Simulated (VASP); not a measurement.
VASP runs on RbCl (space group Fm-3m) share one base input (PBE GGA, plane waves, VASP's PBE PAW potentials (set 64)) and change the settings named in each case.

### POSCAR
```
RbCl
1
    0.0000000000     3.2276420000     3.2276420000
    3.2276420000     0.0000000000     3.2276420000
    3.2276420000     3.2276420000     0.0000000000
Rb Cl
1 1
Direct
  0.0000000000   0.0000000000   0.0000000000
  0.5000000000   0.5000000000   0.5000000000
```

File KPOINTS:
```
Automatic mesh
0
Gamma
  9 9 9
```

**INCAR**
```
# general
SYSTEM  = RbCl
PREC    = Accurate
ENCUT   = 300   # plane-wave cut-off (eV)
LREAL   = .FALSE.   # projection in real space or not
LASPH   = .TRUE.

# electronic loop
EDIFF   = 1E-6
NELM    = 100
ALGO    = Normal   # blocked Davidson
LMAXMIX = 4

# smearing
ISMEAR  = -1   # Fermi-Dirac
SIGMA   = 0.01

# functional
GGA     = PE   # PBE

# ions
ISIF    = 2   # forces and stress, cell fixed

# output
LWAVE   = .FALSE.
LCHARG  = .FALSE.
```

POTCAR, in this order: Rb_sv Cl (PBE.64 set). Program: vasp_std.

```tsv
change	E(σ→0) (eV/atom)	pressure (GPa)	gap on the mesh (eV)
base run	-3.3137	1.92	5.19
GGA = PS	-3.4438	0.58	5.02
GGA_COMPAT = .FALSE., LNONCOLLINEAR = .TRUE., LSORBIT = .TRUE., MAGMOM = 0.0 0.0 0.0 0.0 0.0 0.0, program vasp_ncl	-3.3273	1.91	5.14
KPOINTS 5×5×5 Γ-centred mesh	-3.3137	1.92	5.19
```
 Energies of different potentials or functionals have different zeros. At this cut-off the stress carries a Pulay error, which pulls relaxed volumes low.

The structure comes from a computed database's RbCl entry; how it stands against other phases isn't given here. The cell was not relaxed at this level, and it may have been scaled.
